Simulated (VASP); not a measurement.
VASP runs on Cr (distorted bcc cell, AFM order) share one base input (PBE GGA, plane waves, VASP's PBE PAW potentials (set 64)) and change the settings named in each case.

**INCAR**
```
ALGO = Normal
EDIFF = 1E-6
ENCUT = 400
GGA = PE
ISIF = 2
ISMEAR = 1
ISPIN = 2
LASPH = T
LCHARG = F
LMAXMIX = 4
LORBIT = 10
LREAL = F
LWAVE = F
MAGMOM = 1.5 -1.5
NELM = 100
PREC = Accurate
SIGMA = 0.1
SYSTEM = Cr
```

**KPOINTS**
```
Automatic mesh
0
G
 12 11 12
0 0 0
```

### POSCAR
```
Cr
1.0
  2.8154870000   0.0000000000   0.0000000000
  0.0000000000   2.9264720000   0.0000000000
  0.0000000000   0.0000000000   2.8307900000
Cr
2
direct
  0.0000000000   0.0000000000   0.0000000000
  0.5095430000   0.5000000000   0.5000000000
```

POTCAR, in this order: Cr_pv (PBE.64 set). Program: vasp_std.

```
change       E(σ→0) (eV/atom)  pressure (GPa)  largest force (eV/Å)  −TS (eV)  plane waves
-----------  ----------------  --------------  --------------------  --------  -----------
base run              -9.5167            0.28                 0.159    0.0005          445
ENCUT = 150            0.8356        -1197.55                 0.717    0.0009          104
ENCUT = 250           -9.4450          -28.07                 0.153    0.0006          219
ENCUT = 300           -9.5241            0.71                 0.160    0.0005          288
ENCUT = 350               ___             ___                 0.159    0.0005          360
ENCUT = 550           -9.5185            1.88                 0.160    0.0005          707
ENCUT = 700           -9.5186            1.75                 0.161    0.0005         1012
```

**Question.** Some entries are withheld; supply them.

**Answer.** 
- ENCUT = 350, E(σ→0) (eV/atom): -9.5216
- ENCUT = 350, pressure (GPa): 1.02

Left out are runs that ran out of time, are held back, or changed the cell or the kind of run, fixed moments of cells without a moment, rows past the twelfth, gaps on odd meshes, pressures of charged cells and columns that move by less than the noise.

The crystal is antiferromagnetic Cr in a distorted bcc cell: the three edges differ and the second atom sits off the body centre, so symmetry no longer cancels the forces. Neither cell nor atoms were relaxed. The spin order is the one that the start imposed; others were not tried in this run.
